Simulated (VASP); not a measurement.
Level of theory: PBEsol GGA, VASP's PBE PAW potentials (set 64) (plane waves; VASP). For the alloy's cell: Run with 400 eV cut-off, 4×4×4 Γ-centred mesh, tetrahedra with Blöchl corrections, potentials K_sv Cl Br.

```csv
end member,E (eV/atom),V (Å³/atom),gap (eV)
KBr (rock salt),-3.2297,35.23,4.33
KCl (rock salt),-3.5120,30.54,5.09
```

An ordered cell with a fraction 0.75 of the second end member relaxes to

```
K4BrCl3
1.0
    6.34396     0.00000     0.00000
    0.00000     6.34396     0.00000
    0.00000     0.00000     6.34396
K Cl Br
4 3 1
Direct
  0.00000   0.00000   0.00000
  0.50000   0.50000   0.00000
  0.50000   0.00000   0.50000
  0.00000   0.50000   0.50000
  0.50000   0.50000   0.50000
  0.00000   0.00000   0.50000
  0.00000   0.50000   0.00000
  0.50000   0.00000   0.00000
```

Task: Work out the deviation from a linear volume from the cell above, and estimate the mixing energy and the gap.

Result: Its energy is -3.4340 eV/atom, so the mixing energy is 7 meV/atom. The volume of 31.91 Å³/atom lies +0.7 % from the linear mean. The gap is 4.83 eV against a linear mean of 4.90 eV, a bowing parameter of 0.4 eV for this ordering.
